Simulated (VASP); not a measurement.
Data:

```yaml
crystal:
  lattice:
    - [0.00000, 3.16410, 3.16410]
    - [3.16410, 0.00000, 3.16410]
    - [3.16410, 3.16410, 0.00000]
  atoms:
    - { symbol: Mg, position: [0.25000, 0.25000, 0.25000] }
    - { symbol: Mg, position: [0.75000, 0.75000, 0.75000] }
    - { symbol: Si, position: [0.00000, 0.00000, 0.00000] }
```

Level of theory: r2SCAN meta-GGA, VASP's PBE PAW potentials (set 64) (plane waves; VASP). Numerical set-up: 520 eV cut-off, 7×7×7 Γ-centred mesh, tetrahedra with Blöchl corrections, potentials Mg Si.

What does the run give for the energy per atom (σ→0), band gap (over mesh and band path) with the smallest direct gap where there is one?

```yaml
band gap (over mesh and band path): 0.44 eV
smallest direct gap (over mesh and band path): 2.49 eV
energy per atom (σ→0): -5.893 eV/atom
```

The absolute energy has meaning only against runs of the same code, potentials and settings.

The compound is Mg2Si in the antifluorite structure. It was relaxed first.
